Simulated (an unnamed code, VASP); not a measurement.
**SnSe: VASP beside the unnamed code**

Wanted: the spread between two codes on one cell, functional and k mesh. The cell is generated by rule, not measured, and may not be a known phase. The cell is taken from a series of runs on this material, whose earlier steps may have relaxed, scaled, displaced or heated it; both programs get it as it stands.

Method: plane waves, with VASP 6.6.1 beside it; PBEsol, in the unnamed code.

The structure was built from a prototype and need not be the compound's stable phase.

### 1. The starting structure

Symmetry: P-6m2, No. 187, hexagonal system. Conventional cell: a = 3.935 Å, b = 3.935 Å, c = 3.887 Å, α = 90.00°, β = 90.00°, γ = 120.00°. Nearest to Sn lie 6 Se at 2.99 Å. Nearest to Se lie 6 Sn at 2.99 Å. Farther neighbours and most contacts between anions are not listed. That group holds within 0.01 Å; judged at 0.001 Å it is Amm2 (No. 38).

### 2. VASP: zone-centre phonons, PBEsol

Second derivatives magnify differences that forces hide, and they need a tight electronic threshold.

Lines of VASP's logs that name or quote its potential files are left out.

INCAR reads:

```
SYSTEM = SnSe
PREC = Accurate
ENCUT = 500
EDIFF = 1E-08
NELM = 120
ISMEAR = 1
SIGMA = 0.15
LREAL = .FALSE.
ALGO = Normal
GGA = PS
NBANDS = 16
LORBIT = 11
LWAVE = .FALSE.
LCHARG = .FALSE.
ISIF = 2
IBRION = 8
LASPH = .TRUE.
GGA_COMPAT = .FALSE.
KPAR = 2
```

POSCAR reads:

```
SnSe
1.0
    3.8870262864      0.0000000000      0.0000000000
    0.0000000000      1.9671712304      3.4089771375
    0.0000000000     -1.9671712304      3.4089771375
Sn Se
1 1
Direct
    0.0000000000      0.9583384328      0.9583384328
    0.5000000000      0.2916615672      0.2916615672
```

KPOINTS reads:

```
Automatic mesh
0
Gamma
10 12 12
0 0 0
```

PAW data sets: Sn_d and Se (PBE family, release 64).

The run is started by

```
$ mpirun -np 2 vasp_std
```

Numbers of over 12 decimals in the logs are rounded to 6 here.

Log:

```text
[banner, memory and clock lines left out]
running    2 mpi-ranks, on    1 nodes
 distrk:  each k-point on    1 cores,    2 groups
 distr:  one band on    1 cores,    1 groups

 POSCAR found type information on POSCAR SnSe
 POSCAR found :  2 types and       2 ions
|                                                                             |
|               ----> ADVICE to this user running VASP <----                  |
|                                                                             |
|     You enforced a specific xc type in the INCAR file but a different       |
|     [... a line on the potential file left out ...]
|     I HOPE YOU KNOW WHAT YOU ARE DOING!                                     |
|                                                                             |

 LDA part: xc-table for (Slater+PW92), standard interpolation
 POSCAR, INCAR and KPOINTS ok, starting setup
 FFT: planning ... GRIDC
 FFT: planning ... GRID_SOFT
 FFT: planning ... GRID
 WAVECAR not read
 entering main loop
       N       E                     dE             d eps       ncg     rms          rms(c)
DAV:   1     0.124533231396E+03    0.12453E+03   -0.91648E+03  8296   0.159E+03
DAV:   2     0.185763911647E+01   -0.12268E+03   -0.11965E+03  8920   0.357E+02
DAV:   3    -0.869529770055E+01   -0.10553E+02   -0.10449E+02 10480   0.899E+01
DAV:   4    -0.892304807602E+01   -0.22775E+00   -0.22769E+00  9984   0.149E+01
DAV:   5    -0.892997965315E+01   -0.69316E-02   -0.69315E-02 12336   0.243E+00    0.322E+00
DAV:   6    -0.873784701789E+01    0.19213E+00   -0.46732E-01 12608   0.478E+00    0.191E+00
DAV:   7    -0.873146068286E+01    0.63863E-02   -0.58390E-02 10768   0.130E+00    0.916E-01
DAV:   8    -0.873000170262E+01    0.14590E-02   -0.52872E-03 10432   0.639E-01    0.631E-02
DAV:   9    -0.872993019340E+01    0.71509E-04   -0.56470E-04 11544   0.193E-01    0.407E-02
DAV:  10    -0.872994821919E+01   -0.18026E-04   -0.60128E-05  9504   0.504E-02    0.912E-03
DAV:  11    -0.872994891235E+01   -0.69316E-06   -0.45005E-06 12504   0.192E-02    0.196E-03
DAV:  12    -0.872994895335E+01   -0.41000E-07   -0.34056E-07 10752   0.709E-03    0.765E-04
DAV:  13    -0.872994890620E+01    0.47143E-07   -0.19162E-08 10072   0.110E-03    0.352E-04
DAV:  14    -0.872994887568E+01    0.30523E-07   -0.87226E-09  6160   0.141E-03    0.628E-05
DAV:  15    -0.872994887844E+01   -0.27576E-08   -0.99060E-10  5200   0.408E-04
   1 F= -.87299489E+01 E0= -.87302083E+01  d E =0.778345E-03
 Linear response reoptimize wavefunctions to high precision
DAV:   1    -0.872994888076E+01   -0.23233E-08   -0.31554E-10  6344   0.238E-04
DAV:   2    -0.872994888074E+01    0.21828E-10   -0.94798E-11  5000   0.102E-04
 Linear response DOF=           6
 Linear response progress:
  Degree of freedom:   1/  6
       N       E                     dE             d eps       ncg     rms          rms(c)
RMM:   1    -0.215086229390E+00   -0.21509E+00    0.31592E-01 15360   0.102E+01
RMM:   2    -0.220349763094E+00   -0.52635E-02   -0.11377E-02 22797   0.906E-01    0.694E-02
RMM:   3    -0.220125722229E+00    0.22404E-03   -0.98967E-04 24436   0.242E-01    0.361E-02
RMM:   4    -0.219744882060E+00    0.38084E-03   -0.78996E-05 24431   0.748E-02    0.799E-03
RMM:   5    -0.219726368510E+00    0.18514E-04   -0.68658E-06 25305   0.217E-02    0.405E-03
RMM:   6    -0.219722306183E+00    0.40623E-05   -0.68882E-07 24727   0.679E-03    0.917E-04
RMM:   7    -0.219724489776E+00   -0.21836E-05   -0.11218E-07 25320   0.250E-03    0.538E-04
RMM:   8    -0.219722081552E+00    0.24082E-05    0.25307E-09 24777   0.986E-04    0.129E-04
RMM:   9    -0.219722178932E+00   -0.97380E-07    0.33206E-08 26201   0.375E-04    0.174E-05
RMM:  10    -0.219722346551E+00   -0.16762E-06   -0.26735E-08 27098   0.151E-04    0.391E-06
RMM:  11    -0.219722311735E+00    0.34817E-07    0.88639E-09 26085   0.747E-05    0.238E-06
RMM:  12    -0.219722297627E+00    0.14108E-07    0.67331E-09 27457   0.406E-05    0.110E-06
RMM:  13    -0.219722287241E+00    0.10386E-07    0.11664E-08 23573   0.254E-05    0.523E-07
RMM:  14    -0.219722277525E+00    0.97155E-08   -0.19094E-09 22046   0.184E-05    0.179E-07
 first order change of Fermi-energy   0.32211E-03
 force on displaced ion       1 direction 1 :   0.841   0.000   0.000
 Linear response progress:
  Degree of freedom:   2/  6
       N       E                     dE             d eps       ncg     rms          rms(c)
RMM:   1    -0.212388363521E+00   -0.21239E+00    0.38435E-01 16973   0.111E+01
RMM:   2    -0.217491740046E+00   -0.51034E-02   -0.11700E-02 25561   0.909E-01    0.489E-02
RMM:   3    -0.217386771626E+00    0.10497E-03   -0.10128E-03 27111   0.245E-01    0.212E-02
RMM:   4    -0.217161685197E+00    0.22509E-03   -0.65018E-05 27636   0.694E-02    0.895E-03
RMM:   5    -0.217121252662E+00    0.40433E-04   -0.62288E-06 27985   0.210E-02    0.453E-03
RMM:   6    -0.217110409285E+00    0.10843E-04   -0.67127E-07 27804   0.696E-03    0.108E-03
RMM:   7    -0.217117048888E+00   -0.66396E-05   -0.88297E-08 29293   0.247E-03    0.351E-04
RMM:   8    -0.217115452224E+00    0.15967E-05   -0.17025E-08 28068   0.866E-04    0.912E-05
RMM:   9    -0.217115621467E+00   -0.16924E-06    0.18163E-08 29756   0.330E-04    0.185E-05
RMM:  10    -0.217115784440E+00   -0.16297E-06    0.36683E-08 30328   0.129E-04    0.117E-05
RMM:  11    -0.217115862434E+00   -0.77994E-07    0.16105E-08 30138   0.587E-05    0.153E-06
RMM:  12    -0.217115857909E+00    0.45252E-08    0.11608E-08 30208   0.305E-05    0.621E-07
 first order change of Fermi-energy   0.62720E-04
 force on displaced ion       1 direction 2 :   0.000  -1.906   0.005
 Linear response progress:
  Degree of freedom:   3/  6
       N       E                     dE             d eps       ncg     rms          rms(c)
RMM:   1    -0.212375685210E+00   -0.21238E+00    0.38460E-01  9857   0.111E+01
RMM:   2    -0.217498683683E+00   -0.51230E-02   -0.11730E-02 14849   0.909E-01    0.490E-02
RMM:   3    -0.217393779043E+00    0.10490E-03   -0.10155E-03 15732   0.244E-01    0.212E-02
RMM:   4    -0.217170180140E+00    0.22360E-03   -0.64769E-05 16072   0.687E-02    0.901E-03
RMM:   5    -0.217128511763E+00    0.41668E-04   -0.61407E-06 16281   0.206E-02    0.450E-03
RMM:   6    -0.217117602733E+00    0.10909E-04   -0.68520E-07 16172   0.677E-03    0.109E-03
RMM:   7    -0.217124381688E+00   -0.67790E-05   -0.77449E-08 17016   0.236E-03    0.351E-04
RMM:   8    -0.217123030322E+00    0.13514E-05   -0.68479E-09 16341   0.828E-04    0.893E-05
RMM:   9    -0.217123086360E+00   -0.56039E-07   -0.13475E-10 17159   0.330E-04    0.173E-05
RMM:  10    -0.217123230442E+00   -0.14408E-06    0.14793E-08 17542   0.132E-04    0.875E-06
RMM:  11    -0.217123296081E+00   -0.65640E-07    0.47513E-09 17617   0.641E-05    0.185E-06
RMM:  12    -0.217123308924E+00   -0.12843E-07    0.20355E-09 17558   0.342E-05    0.733E-07
RMM:  13    -0.217123304744E+00    0.41806E-08    0.10528E-09 14758   0.218E-05    0.243E-07
 first order change of Fermi-energy  -0.21266E-02
 force on displaced ion       1 direction 3 :   0.000   0.000  -1.919
 Linear response progress:
  Degree of freedom:   4/  6
       N       E                     dE             d eps       ncg     rms          rms(c)
RMM:   1    -0.846475851823E-01   -0.84648E-01    0.94017E-02 26792   0.128E+00
RMM:   2    -0.842183703696E-01    0.42921E-03   -0.21563E-03 21644   0.268E-01    0.787E-02
RMM:   3    -0.845013498343E-01   -0.28298E-03   -0.19878E-04 24471   0.791E-02    0.406E-02
RMM:   4    -0.848625724967E-01   -0.36122E-03   -0.38633E-05 24104   0.381E-02    0.811E-03
RMM:   5    -0.849036820108E-01   -0.41110E-04   -0.27361E-06 24805   0.114E-02    0.457E-03
RMM:   6    -0.848868696110E-01    0.16812E-04   -0.32930E-07 24368   0.293E-03    0.204E-03
RMM:   7    -0.848844334672E-01    0.24361E-05   -0.27738E-08 24705   0.101E-03    0.399E-04
RMM:   8    -0.848834744885E-01    0.95898E-06    0.34537E-08 25791   0.280E-04    0.114E-04
RMM:   9    -0.848832054882E-01    0.26900E-06    0.22658E-07 25610   0.876E-05    0.872E-06
RMM:  10    -0.848831626917E-01    0.42796E-07    0.26687E-07 26843   0.271E-05    0.311E-06
RMM:  11    -0.848831541167E-01    0.85750E-08   -0.18184E-08 24246   0.114E-05    0.617E-07
 first order change of Fermi-energy  -0.54992E-04
 force on displaced ion       2 direction 1 :   0.830   0.000  -0.000
 Linear response progress:
  Degree of freedom:   5/  6
       N       E                     dE             d eps       ncg     rms          rms(c)
RMM:   1    -0.814555484303E-01   -0.81456E-01    0.81975E-02 29835   0.128E+00
RMM:   2    -0.811418417868E-01    0.31371E-03   -0.18820E-03 24428   0.257E-01    0.612E-02
RMM:   3    -0.813256014652E-01   -0.18376E-03   -0.30561E-04 27535   0.902E-02    0.278E-02
RMM:   4    -0.815328198060E-01   -0.20722E-03   -0.33834E-05 27154   0.381E-02    0.626E-03
RMM:   5    -0.815675092240E-01   -0.34689E-04   -0.14095E-06 27440   0.884E-03    0.327E-03
RMM:   6    -0.815622998077E-01    0.52094E-05   -0.24974E-07 27793   0.270E-03    0.947E-04
RMM:   7    -0.815615071783E-01    0.79263E-06   -0.25580E-08 27783   0.816E-04    0.245E-04
RMM:   8    -0.815613531692E-01    0.15401E-06    0.13086E-07 28527   0.259E-04    0.453E-05
RMM:   9    -0.815611917909E-01    0.16138E-06    0.27466E-07 29753   0.716E-05    0.742E-06
RMM:  10    -0.815611250807E-01    0.66710E-07    0.11080E-07 28910   0.224E-05    0.138E-06
RMM:  11    -0.815611279627E-01   -0.28820E-08   -0.99949E-09 27469   0.106E-05    0.112E-06
 first order change of Fermi-energy   0.15491E-03
 force on displaced ion       2 direction 2 :   0.000  -1.902   0.002
 Linear response progress:
  Degree of freedom:   6/  6
       N       E                     dE             d eps       ncg     rms          rms(c)
RMM:   1    -0.814866394301E-01   -0.81487E-01    0.81751E-02 17319   0.128E+00
RMM:   2    -0.811502132572E-01    0.33643E-03   -0.19117E-03 14323   0.257E-01    0.614E-02
RMM:   3    -0.813336198920E-01   -0.18341E-03   -0.30856E-04 15987   0.910E-02    0.278E-02
RMM:   4    -0.815407477303E-01   -0.20713E-03   -0.35218E-05 15814   0.386E-02    0.630E-03
RMM:   5    -0.815757533330E-01   -0.35006E-04   -0.10247E-06 15939   0.881E-03    0.329E-03
RMM:   6    -0.815704222820E-01    0.53311E-05   -0.21012E-07 16158   0.274E-03    0.950E-04
RMM:   7    -0.815696989727E-01    0.72331E-06   -0.55489E-10 16172   0.821E-04    0.254E-04
RMM:   8    -0.815694893644E-01    0.20961E-06    0.17913E-07 16545   0.261E-04    0.441E-05
RMM:   9    -0.815693452895E-01    0.14407E-06    0.31351E-07 17348   0.725E-05    0.823E-06
RMM:  10    -0.815692644184E-01    0.80871E-07    0.11660E-07 16720   0.230E-05    0.137E-06
RMM:  11    -0.815692708749E-01   -0.64565E-08   -0.40087E-09 15994   0.107E-05    0.109E-06
 first order change of Fermi-energy   0.30003E-02
 force on displaced ion       2 direction 3 :   0.000   0.000  -1.903
 Linear response finished
```

Hardware: 2 MPI ranks of AMD EPYC 7R43 (Zen 3), shared host.

Parts of OUTCAR (step 2):

```text
ion  position               nearest neighbor table
   1  0.000  0.958  0.958-   2 2.99   2 2.99   2 2.99   2 2.99   2 2.99   2 2.99
   2  0.500  0.292  0.292-   1 2.99   1 2.99   1 2.99   1 2.99   1 2.99   1 2.99

  LATTYP: Found a base centered orthorhombic cell.
 ALAT       =     3.9343424608
 B/A-ratio  =     1.7329336078
 C/A-ratio  =     0.9879735496

 Subroutine GETGRP returns: Found  4 space group operations
 (whereof  4 operations were pure point group operations)

The static configuration has the point symmetry C_2v.

 Found    258 irreducible k-points:

   k-points           NKPTS =    258   k-points in BZ     NKDIM =    258   number of bands    NBANDS=     16

   dimension x,y,z NGX =    28 NGY =   30 NGZ =   30
   dimension x,y,z NGXF=    56 NGYF=   60 NGZF=   60

   ENCUT  =  500.0 eV  36.75 Ry    6.06 a.u.   7.09  7.18  7.18*2*pi/ulx,y,z

   NELECT =      20.0000    total number of electrons

 k-points in reciprocal lattice and weights: Automatic mesh
   0.00000000  0.00000000  0.00000000       0.001
   0.10000000  0.00000000  0.00000000       0.001
   0.20000000  0.00000000  0.00000000       0.001
   0.30000000  0.00000000  0.00000000       0.001
   0.40000000  0.00000000  0.00000000       0.001
   0.50000000  0.00000000  0.00000000       0.001
   0.00000000  0.08333333  0.00000000       0.003
   0.10000000  0.08333333  0.00000000       0.006
   0.20000000  0.08333333  0.00000000       0.006
[...]
0.40000000  0.50000000  0.50000000       0.001
   0.50000000  0.50000000  0.50000000       0.001

 average (electrostatic) potential at core
       1-101.0638       2 -52.3403

  Total        0.0198214      0.0090522      0.0057713      0.0000000      0.0000000      0.0000000
  in kB        0.6091610      0.2781969      0.1773674      0.0000000      0.0000000      0.0000000
  external PRESSURE =       0.3549085 kB  Pullay stress =       0.0000000 kB

  energy-cutoff  :      500.00
  volume of cell :       52.13
      direct lattice vectors                 reciprocal lattice vectors
     3.887026286  0.000000000  0.000000000     0.257266076  0.000000000  0.000000000
     0.000000000  1.967171230  3.408977137     0.000000000  0.254172078  0.146671562
     0.000000000 -1.967171230  3.408977137     0.000000000 -0.254172078  0.146671562

 POSITION                                       TOTAL-FORCE (eV/Angst)
 -----------------------------------------------------------------------------------
      0.00000      0.00000      6.53391         0.000000      0.000000      0.000094
      1.94351      0.00000      1.98854         0.000000      0.000000     -0.000094
 -----------------------------------------------------------------------------------
    total drift:                               -0.000000      0.000000     -0.000013

 Eigenvectors and eigenvalues of the dynamical matrix
 ----------------------------------------------------

   1 f  =    3.136966 THz    19.710136 2PiTHz  104.637906 cm-1    12.973441 meV
             X         Y         Z           dx          dy          dz
      0.000000  0.000000  6.533908     0.000000   -0.000000   -0.633634
      1.943513  0.000000  1.988535     0.000000    0.000000    0.773633

   2 f  =    3.132280 THz    19.680695 2PiTHz  104.481613 cm-1    12.954063 meV
             X         Y         Z           dx          dy          dz
      0.000000  0.000000  6.533908     0.000000   -0.632502    0.000000
      1.943513  0.000000  1.988535     0.000000    0.774559   -0.000000

   3 f  =    0.006346 THz     0.039872 2PiTHz    0.211674 cm-1     0.026244 meV
             X         Y         Z           dx          dy          dz
      0.000000  0.000000  6.533908    -0.773012    0.000000    0.000000
      1.943513  0.000000  1.988535    -0.634391    0.000000    0.000000

   4 f/i=    0.001936 THz     0.012162 2PiTHz    0.064567 cm-1     0.008005 meV
             X         Y         Z           dx          dy          dz
      0.000000  0.000000  6.533908     0.000000   -0.774559    0.000000
      1.943513  0.000000  1.988535     0.000000   -0.632502    0.000000

   5 f/i=    0.006525 THz     0.040996 2PiTHz    0.217640 cm-1     0.026984 meV
             X         Y         Z           dx          dy          dz
      0.000000  0.000000  6.533908     0.000000    0.000000    0.773633
      1.943513  0.000000  1.988535     0.000000    0.000000    0.633634

   6 f/i=    2.074102 THz    13.031969 2PiTHz   69.184606 cm-1     8.577794 meV
             X         Y         Z           dx          dy          dz
      0.000000  0.000000  6.533908    -0.634391    0.000000    0.000000
      1.943513  0.000000  1.988535     0.773012    0.000000    0.000000

 ELASTIC MODULI CONTR FROM IONIC RELAXATION (kBar)
 Direction    XX          YY          ZZ          XY          YZ          ZX
 --------------------------------------------------------------------------------
 XX          -0.0009     -0.0557      0.0518      0.0000      0.0000      0.0000
 YY          -0.0557     -3.4124      3.1699      0.0000      0.0000      0.0000
 ZZ           0.0518      3.1699     -2.9445      0.0000      0.0000      0.0000
 XY           0.0000      0.0000      0.0000      0.0000      0.0000      0.0000
 YZ           0.0000      0.0000      0.0000      0.0000     -8.1433      0.0000
 ZX           0.0000      0.0000      0.0000      0.0000      0.0000      0.0000
 --------------------------------------------------------------------------------
```

(Continued in part 2 of 2.)

[Lines on the potential files, build, host, timing and source positions are cut from VASP's logs without a mark.]

[Logs are printed without paths, hosts, clocks, repeated set-up lines and the standing remarks that a program may print on its own settings, such as how far it seeks lower states.]

[Hosts, paths, dates, database ids (printed as entryN), source tags and the programs' standing remarks are cut or masked in the printed files.]

[VASP runs that did not converge can be left out without a line of their own.]
